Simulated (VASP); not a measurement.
Here is the system:

```yaml
crystal:
  lattice:
    - [0.00000, 2.87087, 2.87087]
    - [2.87087, 0.00000, 2.87087]
    - [2.87087, 2.87087, 0.00000]
  atoms:
    - { symbol: Ga, position: [0.00000, 0.00000, 0.00000] }
    - { symbol: As, position: [0.25000, 0.25000, 0.25000] }
```

The numbers are results of PBE GGA, VASP's PBE PAW potentials (set 64) (plane waves; VASP), not measurements. Settings: 400 eV cut-off, 8×8×8 Γ-centred mesh, Gaussian smearing of 0.010 eV, potentials Ga_d As.

The dielectric response may not be converged in the k-mesh; for small gaps it tends to come out too large.

Q: The job: GaAs (zinc blende), 2 atoms, PBE, DFPT for ε and Born charges (ions held fixed, no phonon modes), 400 eV, 8×8×8 Γ-centred mesh. Roughly how much core time does it take on a busy server core?

A: About 9 core-minutes (one run on a shared machine, a rough figure). It had 29 irreducible k-points, 13 bands, up to 881 plane waves and 147 electronic steps.

The compound is GaAs in the zinc blende structure. It was relaxed first.
